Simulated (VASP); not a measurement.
All values below come from modified Becke-Johnson potential (mBJ), VASP's PBE PAW potentials (set 64) (plane waves; VASP).

VASP input:

### KPOINTS
```
Automatic mesh
0
gamma
 4 4 4
0 0 0
```

File POSCAR:
```
Al2Ga6As8
1
   -0.0003016209     5.7405068562     5.7396017307
    5.7405068562    -0.0003016209     5.7396017307
    5.7402052353     5.7402052353     0.0000000000
Ga As Al
6 8 2
Direct
  0.9998519354   0.9998519354   0.0001480646
  0.9998519354   0.9998519354   0.5001480646
  0.9997434225   0.5002546475   0.0000009650
  0.9997434225   0.5002546475   0.5000009650
  0.5002546475   0.9997434225   0.0000009650
  0.5002546475   0.9997434225   0.5000009650
  0.1249802818   0.1249802818   0.1250197182
  0.1249802818   0.1249802818   0.6250197182
  0.1260181333   0.6246620886   0.1246598891
  0.1260181333   0.6246620886   0.6246598891
  0.6246620886   0.1260181333   0.1246598891
  0.6246620886   0.1260181333   0.6246598891
  0.6242646246   0.6242646246   0.1257353754
  0.6242646246   0.6242646246   0.6257353754
  0.5002248665   0.5002248665   0.9997751335
  0.5002248665   0.5002248665   0.4997751335
```

### INCAR
```
SYSTEM = Al2Ga6As8
PREC = Accurate; ENCUT = 400; LREAL = Auto
LASPH = T
EDIFF = 1E-6; NELM = 200; ALGO = Normal
LMAXMIX = 4; LMIXTAU = T
ISMEAR = 0; SIGMA = 0.05
METAGGA = MBJ
ISIF = 0
LWAVE = F; LCHARG = F
```

POTCAR, in this order: Ga_d As Al (PBE.64 set). Program: vasp_std. Read from the step before: WAVECAR.

The resulting files:

File OSZICAR:
```
       N       E                     dE             d eps       ncg     rms          rms(c)
DAV:   1     0.159337297709E+04    0.15934E+04   -0.16249E+01  3844   0.283E+01    0.433E+00
DAV:   2     0.159324896733E+04   -0.12401E+00   -0.92563E+00  2678   0.126E+01    0.761E+00
DAV:   3     0.159302791488E+04   -0.22105E+00   -0.46398E-01  3462   0.368E+00    0.829E+00
DAV:   4     0.159414216542E+04    0.11143E+01   -0.20981E-01  2774   0.135E+00    0.795E+00
DAV:   5     0.159701406186E+04    0.28719E+01   -0.72106E-01  2708   0.270E+00    0.631E+00
DAV:   6     0.159788596165E+04    0.87190E+00   -0.39524E-01  2716   0.191E+00    0.585E+00
DAV:   7     0.159809494272E+04    0.20898E+00   -0.38670E-02  3212   0.752E-01    0.545E+00
DAV:   8     0.159810506061E+04    0.10118E-01   -0.24904E-03  3220   0.244E-01    0.542E+00
DAV:   9     0.159837765764E+04    0.27260E+00   -0.61524E-03  2982   0.729E-01    0.473E+00
DAV:  10     0.159891862426E+04    0.54097E+00   -0.41780E-02  2788   0.943E-01    0.312E+00
DAV:  11     0.159894839743E+04    0.29773E-01   -0.81360E-03  3498   0.425E-01    0.294E+00
DAV:  12     0.159909435034E+04    0.14595E+00   -0.28273E-03  2960   0.294E-01    0.254E+00
DAV:  13     0.159912979856E+04    0.35448E-01   -0.63437E-04  3528   0.983E-02    0.244E+00
DAV:  14     0.159925698200E+04    0.12718E+00   -0.21515E-03  2714   0.161E-01    0.213E+00
DAV:  15     0.159975413853E+04    0.49716E+00   -0.32539E-02  2700   0.729E-01    0.885E-01
DAV:  16     0.159978832277E+04    0.34184E-01   -0.76492E-03  3440   0.464E-01    0.621E-01
DAV:  17     0.159978033324E+04   -0.79895E-02   -0.16220E-03  2978   0.266E-01    0.494E-01
DAV:  18     0.159985755641E+04    0.77223E-01   -0.19983E-03  2846   0.246E-01    0.161E-01
DAV:  19     0.159977126496E+04   -0.86291E-01   -0.54463E-04  2916   0.130E-01    0.204E-01
DAV:  20     0.159976980949E+04   -0.14555E-02   -0.21139E-04  3354   0.896E-02    0.157E-01
DAV:  21     0.159982028670E+04    0.50477E-01   -0.24329E-04  2774   0.741E-02    0.587E-02
DAV:  22     0.159981945479E+04   -0.83191E-03   -0.69944E-05  2880   0.676E-02    0.448E-02
DAV:  23     0.159982251105E+04    0.30563E-02   -0.21224E-05  3248   0.318E-02    0.241E-02
DAV:  24     0.159982736669E+04    0.48556E-02   -0.71515E-06  3032   0.198E-02    0.180E-02
DAV:  25     0.159983123983E+04    0.38731E-02   -0.22517E-06  2162   0.111E-02    0.217E-02
DAV:  26     0.159983485719E+04    0.36174E-02   -0.34116E-06  2188   0.107E-02    0.121E-02
DAV:  27     0.159983572451E+04    0.86732E-03   -0.94209E-07  1528   0.436E-03    0.905E-03
DAV:  28     0.159983493889E+04   -0.78563E-03   -0.21191E-07  1430   0.652E-03    0.414E-03
DAV:  29     0.159983522697E+04    0.28809E-03   -0.14285E-07  1420   0.352E-03    0.283E-03
DAV:  30     0.159983523730E+04    0.10327E-04   -0.73509E-08  1426   0.167E-03    0.281E-03
DAV:  31     0.159983485569E+04   -0.38161E-03   -0.26057E-08  1428   0.992E-04    0.156E-03
DAV:  32     0.159983479424E+04   -0.61452E-04   -0.20238E-08  1422   0.114E-03    0.561E-04
DAV:  33     0.159983506061E+04    0.26637E-03   -0.16000E-08  1428   0.142E-03    0.451E-04
DAV:  34     0.159983494374E+04   -0.11687E-03   -0.13572E-08  1424   0.686E-04    0.226E-04
DAV:  35     0.159983494027E+04   -0.34696E-05   -0.61841E-09  1428   0.454E-04    0.271E-04
DAV:  36     0.159983504132E+04    0.10105E-03   -0.28478E-09  1422   0.332E-04    0.283E-04
DAV:  37     0.159983522747E+04    0.18614E-03   -0.35767E-09  1428   0.769E-04    0.305E-04
DAV:  38     0.159983529531E+04    0.67843E-04   -0.16625E-09  1424   0.492E-04    0.290E-04
DAV:  39     0.159983528039E+04   -0.14921E-04   -0.91353E-10  1428   0.316E-04    0.274E-04
DAV:  40     0.159983525488E+04   -0.25503E-04   -0.32053E-10  1428   0.123E-04    0.226E-04
DAV:  41     0.159983524994E+04   -0.49397E-05   -0.16225E-10  1428   0.115E-04    0.154E-04
DAV:  42     0.159983523161E+04   -0.18335E-04   -0.87775E-11  1428   0.134E-04    0.139E-04
DAV:  43     0.159983521385E+04   -0.17762E-04   -0.80693E-11  1426   0.970E-05    0.936E-05
DAV:  44     0.159983520718E+04   -0.66715E-05   -0.55684E-11  1428   0.482E-05    0.688E-05
DAV:  45     0.159983520039E+04   -0.67895E-05   -0.24466E-11  1424   0.539E-05    0.446E-05
DAV:  46     0.159983520022E+04   -0.16848E-06   -0.98805E-12  1426   0.541E-05
   1 F= 0.15998352E+04 E0= 0.15998352E+04  d E =-.103577E-10
```

OUTCAR:
```
------------------------ aborting loop because EDIFF is reached ----------------------------------------
  volume of cell :      378.28
      direct lattice vectors                 reciprocal lattice vectors
    -0.000301621  5.740506856  5.739601731    -0.087095747  0.087095747  0.087114058
     5.740506856 -0.000301621  5.739601731     0.087095747 -0.087095747  0.087114058
     5.740205235  5.740205235  0.000000000     0.087104899  0.087104899 -0.087114058
 POSITION                                       TOTAL-FORCE (eV/Angst)
 -----------------------------------------------------------------------------------
      5.74021      5.74021     11.47750        -0.000000     -0.000000      0.083159
      8.61031      8.61031     11.47750        -0.000000     -0.000000      0.083159
      2.87142      5.73889      8.60939        -0.091909      0.091909      0.001714
      5.74152      8.60899      8.60939        -0.091909      0.091909      0.001714
      5.73889      2.87142      8.60939         0.091909     -0.091909      0.001714
      8.60899      5.74152      8.60939         0.091909     -0.091909      0.001714
      1.43505      1.43505      1.43467        -0.000000      0.000000     -0.006816
      4.30515      4.30515      1.43467        -0.000000      0.000000     -0.006816
      4.30141      1.43879      4.30861        -0.398958      0.398958      0.390805
      7.17151      4.30890      4.30861        -0.398958      0.398958      0.390805
      1.43879      4.30141      4.30861         0.398958     -0.398958      0.390805
      4.30890      7.17151      4.30861         0.398958     -0.398958      0.390805
      4.30515      4.30515      7.16606         0.000000      0.000000     -0.806972
      7.17526      7.17526      7.16606         0.000000      0.000000     -0.806972
      8.61031      8.61031      5.74218        -0.000000      0.000000     -0.054409
      5.74021      5.74021      5.74218        -0.000000      0.000000     -0.054409
 -----------------------------------------------------------------------------------
    total drift:                                0.000788      0.000788      0.215245
  FREE ENERGIE OF THE ION-ELECTRON SYSTEM (eV)
  ---------------------------------------------------
  free  energy   TOTEN  =      1599.8352002174 eV

  energy  without entropy=     1599.8352002174  energy(sigma->0) =     1599.83520022

     CMBJ =    1.0000

     CMBJA=   -0.0120

     CMBJB=    1.0230

     CMBJE=    0.5000

    CMBJ =    1.2181
```
(Selected blocks of OUTCAR.)

OUTCAR:
```
 val. band max:        3.4525111128   @ k =   0.0000   0.0000   0.0000

 cond. band min:       4.8783366611   @ k =   0.0000   0.0000   0.0000


 Fermi energy:         3.6635100517

 k-point     1 :       0.0000    0.0000    0.0000
  band No.  band energies     occupation
      1     -11.4801      2.00000
      2     -11.4787      2.00000
      3     -11.4652      2.00000
      4     -11.4522      2.00000
      5     -11.4463      2.00000
      6     -11.4392      2.00000
      7     -11.4224      2.00000
      8     -11.4025      2.00000
      9     -11.4007      2.00000
     10     -11.3968      2.00000
     11     -11.3935      2.00000
     12     -11.3934      2.00000
     13     -11.3804      2.00000
     14     -11.3790      2.00000
     15     -11.3762      2.00000
     16     -11.3741      2.00000
     17     -11.3739      2.00000
     18     -11.3734      2.00000
     19     -11.3242      2.00000
     20     -11.3218      2.00000
     21     -11.3146      2.00000
     22     -11.3110      2.00000
     23     -11.3108      2.00000
     24     -11.3102      2.00000
     25     -11.3101      2.00000
     26     -11.3070      2.00000
     27     -11.3016      2.00000
     28     -11.2970      2.00000
     29     -11.2949      2.00000
     30     -11.2947      2.00000
     31      -8.5183      2.00000
     32      -7.0477      2.00000
     33      -7.0428      2.00000
     34      -6.9633      2.00000
     35      -6.9606      2.00000
     36      -6.3782      2.00000
     37      -6.3767      2.00000
     38      -6.3761      2.00000
     39      -2.6662      2.00000
     40      -2.5975      2.00000
     41      -2.5577      2.00000
     42      -2.4741      2.00000
     43      -2.4739      2.00000
     44      -2.1189      2.00000
     45      -1.9646      2.00000
     46       1.1337      2.00000
     47       1.1558      2.00000
     48       1.1574      2.00000
     49       1.1596      2.00000
     50       1.1610      2.00000
     51       1.1853      2.00000
...
```

mBJ is a potential without an energy functional, so only the levels count.

The cell's shape comes from a PBE relaxation.
